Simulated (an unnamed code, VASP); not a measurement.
**Cross-check of Li (Li(100) film of 2 layers) between VASP and the unnamed code**

Wanted: the spread between two codes on one cell, functional and k mesh. The cell is taken from a series of runs on this material, whose earlier steps may have relaxed, scaled, displaced or heated it; both programs get it as it stands.

Program: the unnamed code. Level of theory: plane waves, with VASP 6.6.1 beside it; PBEsol. Results are calculated unless marked as measured.

## 1. Set-up

The cell holds 2 atoms: 2 Li. Cell: a = 2.958 Å, b = 2.958 Å, c = 27.290 Å, α = 90.0°, β = 90.0°, γ = 90.0°. It derives from Li. Vacuum lies along c.

As a file:

```xyz
2
Lattice="2.9582 0.0000 0.0000 0.0000 2.9582 0.0000 0.0000 0.0000 27.2900" Properties=species:S:1:pos:R:3
Li    0.0000    0.0000    5.2843
Li    1.4791    1.4791    7.4607
```

## 2. VASP: zone-centre phonons, PBEsol

Second derivatives magnify differences that forces hide, and they need a tight electronic threshold.

Lines of VASP's logs that name or quote its potential files are left out.

INCAR

```
SYSTEM = Li
PREC = Accurate
ENCUT = 750
EDIFF = 1E-08
NELM = 120
ISMEAR = -1
SIGMA = 0.1
LREAL = .FALSE.
ALGO = Normal
GGA = PS
NBANDS = 9
LORBIT = 11
LWAVE = .FALSE.
LCHARG = .FALSE.
ISIF = 2
IBRION = 8
LASPH = .TRUE.
GGA_COMPAT = .FALSE.
NELMDL = -8
KPAR = 2
```

POSCAR

```
Li
1.0
    2.9581871126      0.0000000000      0.0000000000
    0.0000000000      2.9581871126      0.0000000000
    0.0000000000      0.0000000000     27.2900000556
Li
2
Direct
    0.0000000000      0.0000000000      0.1936365892
    0.5000000000      0.5000000000      0.2733842966
```

KPOINTS

```
Automatic mesh
0
Gamma
16 16 1
0 0 0
```

PAW data sets: Li_sv (PBE family, release 64).

On the command line:

```sh
$ mpirun -np 2 vasp_std
```

Numbers of over 12 decimals in the logs are rounded to 6 here.

Log:

```text
[banner, memory and clock lines left out]
running    2 mpi-ranks, on    1 nodes
 distrk:  each k-point on    1 cores,    2 groups
 distr:  one band on    1 cores,    1 groups

 POSCAR found type information on POSCAR Li
 POSCAR found :  1 types and       2 ions
|                                                                             |
|               ----> ADVICE to this user running VASP <----                  |
|                                                                             |
|     You enforced a specific xc type in the INCAR file but a different       |
|     [... a line on the potential file left out ...]
|     I HOPE YOU KNOW WHAT YOU ARE DOING!                                     |
|                                                                             |

 LDA part: xc-table for (Slater+PW92), standard interpolation
 POSCAR, INCAR and KPOINTS ok, starting setup
 FFT: planning ... GRIDC
 FFT: planning ... GRID_SOFT
 FFT: planning ... GRID
 WAVECAR not read
 entering main loop
       N       E                     dE             d eps       ncg     rms          rms(c)
DAV:   1     0.138043951329E+02    0.13804E+02   -0.37534E+03   818   0.597E+02
DAV:   2     0.138945846598E+01   -0.12415E+02   -0.11406E+02  1175   0.809E+01
DAV:   3    -0.328906533839E+01   -0.46785E+01   -0.46507E+01  1487   0.377E+01
DAV:   4    -0.379904188974E+01   -0.50998E+00   -0.50877E+00  1114   0.175E+01
DAV:   5    -0.383930877796E+01   -0.40267E-01   -0.40242E-01  1281   0.406E+00
DAV:   6    -0.384031690255E+01   -0.10081E-02   -0.10081E-02  1160   0.612E-01
DAV:   7    -0.384033253032E+01   -0.15628E-04   -0.15628E-04  1338   0.823E-02
DAV:   8    -0.384033274837E+01   -0.21805E-06   -0.21800E-06  1262   0.103E-02    0.139E+00
DAV:   9    -0.352134411752E+01    0.31899E+00   -0.27453E-01   998   0.149E+00    0.702E-01
DAV:  10    -0.337726602320E+01    0.14408E+00   -0.38813E-01  1102   0.164E+00    0.249E-01
DAV:  11    -0.337373614848E+01    0.35299E-02   -0.53575E-03  1121   0.502E-01    0.953E-02
DAV:  12    -0.336822012472E+01    0.55160E-02   -0.90174E-03  1211   0.270E-01    0.582E-02
DAV:  13    -0.337078002716E+01   -0.25599E-02   -0.67909E-03  1038   0.240E-01    0.338E-02
DAV:  14    -0.337138036575E+01   -0.60034E-03   -0.12437E-03   993   0.102E-01    0.166E-02
[...]
DAV:  18    -0.337267994110E+01   -0.51996E-04   -0.58404E-06  1134   0.595E-03    0.110E-03
DAV:  19    -0.337270970961E+01   -0.29769E-04   -0.39137E-06  1061   0.437E-03    0.554E-04
DAV:  20    -0.337272498665E+01   -0.15277E-04   -0.12860E-06  1097   0.202E-03    0.215E-04
DAV:  21    -0.337272752822E+01   -0.25416E-05   -0.28146E-07  1102   0.836E-04    0.154E-04
DAV:  22    -0.337272825949E+01   -0.73127E-06   -0.43255E-08  1015   0.410E-04    0.217E-05
DAV:  23    -0.337272842648E+01   -0.16699E-06   -0.73454E-09  1036   0.143E-04    0.175E-05
DAV:  24    -0.337272845416E+01   -0.27675E-07   -0.79545E-10   953   0.569E-05    0.185E-06
DAV:  25    -0.337272845416E+01   -0.38085E-11    0.85020E-11  1025   0.140E-05
   1 F= -.33727285E+01 E0= -.33540260E+01  d E =-.374049E-01
 Linear response reoptimize wavefunctions to high precision
DAV:   1    -0.337272845311E+01    0.10496E-08    0.89223E-11   960   0.899E-06
DAV:   2    -0.337272845309E+01    0.18076E-10    0.10098E-10   968   0.210E-06
 Linear response DOF=           2
 Linear response progress:
  Degree of freedom:   1/  2
       N       E                     dE             d eps       ncg     rms          rms(c)
RMM:   1    -0.173233922966E+00   -0.17323E+00    0.13277E+00  1719   0.155E+01
RMM:   2    -0.180287921736E+00   -0.70540E-02   -0.25973E-02  2708   0.140E+00    0.389E-02
RMM:   3    -0.180467634067E+00   -0.17971E-03   -0.42920E-03  3072   0.532E-01    0.206E-02
RMM:   4    -0.180378232861E+00    0.89401E-04   -0.67409E-04  3172   0.237E-01    0.339E-03
RMM:   5    -0.180415224329E+00   -0.36991E-04   -0.15296E-04  3345   0.110E-01    0.251E-03
RMM:   6    -0.180514651940E+00   -0.99428E-04   -0.38681E-05  3207   0.638E-02    0.171E-03
RMM:   7    -0.180607636355E+00   -0.92984E-04   -0.30099E-06  3232   0.197E-02    0.668E-04
RMM:   8    -0.180593516292E+00    0.14120E-04   -0.57039E-07  3372   0.441E-03    0.425E-04
RMM:   9    -0.180595653983E+00   -0.21377E-05    0.11333E-06  3548   0.188E-03    0.206E-04
RMM:  10    -0.180601780298E+00   -0.61263E-05   -0.12272E-06  3534   0.116E-03    0.412E-05
RMM:  11    -0.180603303385E+00   -0.15231E-05    0.26906E-07  3662   0.486E-04    0.289E-05
RMM:  12    -0.180603912619E+00   -0.60923E-06   -0.39704E-07  3700   0.224E-04    0.257E-05
RMM:  13    -0.180603299782E+00    0.61284E-06    0.12093E-07  3565   0.195E-04    0.309E-06
RMM:  14    -0.180603223503E+00    0.76279E-07   -0.16093E-07  3762   0.971E-05    0.125E-06
RMM:  15    -0.180603304763E+00   -0.81260E-07   -0.41078E-08  3735   0.663E-05    0.243E-06
RMM:  16    -0.180603236809E+00    0.67954E-07   -0.96425E-08  3663   0.554E-05    0.120E-06
RMM:  17    -0.180603286113E+00   -0.49304E-07   -0.53926E-08  3671   0.499E-05    0.259E-07
RMM:  18    -0.180603293584E+00   -0.74708E-08   -0.75729E-08  3632   0.450E-05    0.200E-07
 first order change of Fermi-energy  -0.51221E-03
 force on displaced ion       1 direction 1 :  -0.278   0.000  -0.001
 Linear response progress:
  Degree of freedom:   2/  2
       N       E                     dE             d eps       ncg     rms          rms(c)
RMM:   1    -0.180595845094E+00   -0.18060E+00    0.36651E-01   986   0.154E+01
RMM:   2    -0.186419438875E+00   -0.58236E-02   -0.25198E-02  1522   0.139E+00    0.491E-02
RMM:   3    -0.186704619460E+00   -0.28518E-03   -0.41573E-03  1742   0.542E-01    0.246E-02
RMM:   4    -0.186695640198E+00    0.89793E-05   -0.70197E-04  1964   0.252E-01    0.111E-02
RMM:   5    -0.186726005251E+00   -0.30365E-04   -0.12738E-04  1867   0.998E-02    0.319E-03
RMM:   6    -0.186768210681E+00   -0.42205E-04   -0.10304E-05  1972   0.327E-02    0.216E-03
RMM:   7    -0.186811241301E+00   -0.43031E-04   -0.13523E-06  2093   0.130E-02    0.127E-03
RMM:   8    -0.186844335744E+00   -0.33094E-04   -0.38178E-07  1993   0.636E-03    0.556E-04
RMM:   9    -0.186857734362E+00   -0.13399E-04   -0.12641E-07  2175   0.232E-03    0.167E-04
RMM:  10    -0.186864218573E+00   -0.64842E-05    0.27308E-08  2097   0.955E-04    0.214E-04
RMM:  11    -0.186860518766E+00    0.36998E-05    0.77941E-07  2074   0.870E-04    0.968E-05
RMM:  12    -0.186856289998E+00    0.42288E-05    0.55562E-07  2091   0.884E-04    0.111E-04
RMM:  13    -0.186857834926E+00   -0.15449E-05    0.53057E-07  2097   0.508E-04    0.348E-05
RMM:  14    -0.186858181874E+00   -0.34695E-06    0.28640E-07  2183   0.205E-04    0.277E-05
RMM:  15    -0.186857726860E+00    0.45501E-06    0.96207E-08  2079   0.245E-04    0.616E-05
RMM:  16    -0.186858860366E+00   -0.11335E-05    0.22378E-07  2077   0.323E-04    0.951E-06
RMM:  17    -0.186858693868E+00    0.16650E-06    0.16408E-07  2029   0.116E-04    0.439E-06
RMM:  18    -0.186858626463E+00    0.67406E-07    0.10233E-07  2103   0.873E-05    0.585E-06
RMM:  19    -0.186858569574E+00    0.56889E-07    0.73942E-08  2078   0.748E-05    0.413E-06
RMM:  20    -0.186858625247E+00   -0.55673E-07    0.68967E-08  2081   0.615E-05    0.158E-06
RMM:  21    -0.186858658495E+00   -0.33248E-07    0.56923E-08  2070   0.614E-05    0.559E-07
RMM:  22    -0.186858685436E+00   -0.26941E-07    0.50138E-08  2074   0.566E-05    0.980E-07
RMM:  23    -0.186858674574E+00    0.10862E-07    0.33893E-08  1983   0.533E-05    0.641E-07
RMM:  24    -0.186858665669E+00    0.89048E-08    0.25624E-08  1980   0.526E-05    0.329E-07
 first order change of Fermi-energy  -0.36161E-01
 force on displaced ion       1 direction 3 :  -0.000  -0.000  -0.859
 Linear response finished
```

From OUTCAR (step 2):

```text
ion  position               nearest neighbor table
   1  0.000  0.000  0.194-
   2  0.500  0.500  0.273-

  LATTYP: Found a simple tetragonal cell.
 ALAT       =     2.9581871126
 C/A-ratio  =     9.2252447248

 Subroutine GETGRP returns: Found 16 space group operations
 (whereof  8 operations were pure point group operations)

The static configuration has the point symmetry C_4v.
 The point group associated with its full space group is D_4h.

 Found     45 irreducible k-points:

   k-points           NKPTS =     45   k-points in BZ     NKDIM =     45   number of bands    NBANDS=      9

   dimension x,y,z NGX =    28 NGY =   28 NGZ =  250
   dimension x,y,z NGXF=    56 NGYF=   56 NGZF=  500

   ENCUT  =  750.0 eV  55.12 Ry    7.42 a.u.   6.61  6.61 60.94*2*pi/ulx,y,z

   NELECT =       6.0000    total number of electrons

 k-points in reciprocal lattice and weights: Automatic mesh
   0.00000000  0.00000000  0.00000000       0.004
   0.06250000  0.00000000  0.00000000       0.016
   0.12500000  0.00000000  0.00000000       0.016
   0.18750000  0.00000000  0.00000000       0.016
   0.25000000  0.00000000  0.00000000       0.016
   0.31250000  0.00000000  0.00000000       0.016
   0.37500000  0.00000000  0.00000000       0.016
   0.43750000  0.00000000  0.00000000       0.016
   0.50000000  0.00000000  0.00000000       0.008
[...]
0.50000000  0.43750000  0.00000000       0.016
   0.50000000  0.50000000  0.00000000       0.004

 average (electrostatic) potential at core
       1 -68.3129       2 -68.3129

  Total       -0.0132631     -0.0132631     -0.0226043      0.0000000      0.0000000     -0.0000000
  in kB       -0.0889815     -0.0889815     -0.1516514      0.0000000      0.0000000     -0.0000000
  external PRESSURE =      -0.1098714 kB  Pullay stress =       0.0000000 kB

  energy-cutoff  :      750.00
  volume of cell :      238.81
      direct lattice vectors                 reciprocal lattice vectors
     2.958187113  0.000000000  0.000000000     0.338044877  0.000000000  0.000000000
     0.000000000  2.958187113  0.000000000     0.000000000  0.338044877  0.000000000
     0.000000000  0.000000000 27.290000056     0.000000000  0.000000000  0.036643459

 POSITION                                       TOTAL-FORCE (eV/Angst)
 -----------------------------------------------------------------------------------
      0.00000      0.00000      5.28434         0.000000     -0.000000     -0.003519
      1.47909      1.47909      7.46066        -0.000000      0.000000      0.003519
 -----------------------------------------------------------------------------------
    total drift:                                0.000000      0.000000      0.000026

 Eigenvectors and eigenvalues of the dynamical matrix
 ----------------------------------------------------

   1 f  =    7.739385 THz    48.627988 2PiTHz  258.158083 cm-1    32.007509 meV
             X         Y         Z           dx          dy          dz
      0.000000  0.000000  5.284343     0.000000    0.000000    0.707107
      1.479094  1.479094  7.460657     0.000000    0.000000   -0.707107

   2 f  =    4.406745 THz    27.688396 2PiTHz  146.993193 cm-1    18.224825 meV
             X         Y         Z           dx          dy          dz
      0.000000  0.000000  5.284343    -0.707107    0.000000    0.000000
      1.479094  1.479094  7.460657     0.707107    0.000000    0.000000

   3 f  =    4.406745 THz    27.688396 2PiTHz  146.993193 cm-1    18.224825 meV
             X         Y         Z           dx          dy          dz
      0.000000  0.000000  5.284343     0.000000    0.707107   -0.000000
      1.479094  1.479094  7.460657     0.000000   -0.707107    0.000000

   4 f  =    0.000000 THz     0.000000 2PiTHz    0.000000 cm-1     0.000000 meV
             X         Y         Z           dx          dy          dz
      0.000000  0.000000  5.284343     0.707107    0.000000    0.000000
      1.479094  1.479094  7.460657     0.707107    0.000000    0.000000

   5 f  =    0.000000 THz     0.000000 2PiTHz    0.000000 cm-1     0.000000 meV
             X         Y         Z           dx          dy          dz
      0.000000  0.000000  5.284343     0.000000    0.707107   -0.000000
      1.479094  1.479094  7.460657     0.000000    0.707107    0.000000

   6 f  =    0.000000 THz     0.000000 2PiTHz    0.000000 cm-1     0.000000 meV
             X         Y         Z           dx          dy          dz
      0.000000  0.000000  5.284343     0.000000    0.000000    0.707107
      1.479094  1.479094  7.460657     0.000000    0.000000    0.707107

 ELASTIC MODULI CONTR FROM IONIC RELAXATION (kBar)
 Direction    XX          YY          ZZ          XY          YZ          ZX
 --------------------------------------------------------------------------------
 XX          -2.3157     -2.3157     -7.9491      0.0000      0.0000     -0.0000
 YY          -2.3157     -2.3157     -7.9491      0.0000      0.0000     -0.0000
 ZZ          -7.9491     -7.9491    -27.2867      0.0000      0.0000     -0.0000
 XY           0.0000      0.0000      0.0000      0.0000      0.0000      0.0000
 YZ           0.0000      0.0000      0.0000      0.0000     -6.9449      0.0000
 ZX          -0.0000     -0.0000     -0.0000      0.0000      0.0000     -6.8686
 --------------------------------------------------------------------------------
```

Energies printed during the response cycles are not total energies of the cell.

(Part 1 of 2 ends here.)

[Lines on the potential files, build, host, timing and source positions are cut from VASP's logs without a mark.]

[Logs are printed without paths, hosts, clocks, repeated set-up lines and the standing remarks that a program may print on its own settings, such as how far it seeks lower states.]

[Hosts, paths, dates, database ids (printed as entryN), source tags and the programs' standing remarks are cut or masked in the printed files.]

[VASP runs that did not converge can be left out without a line of their own.]
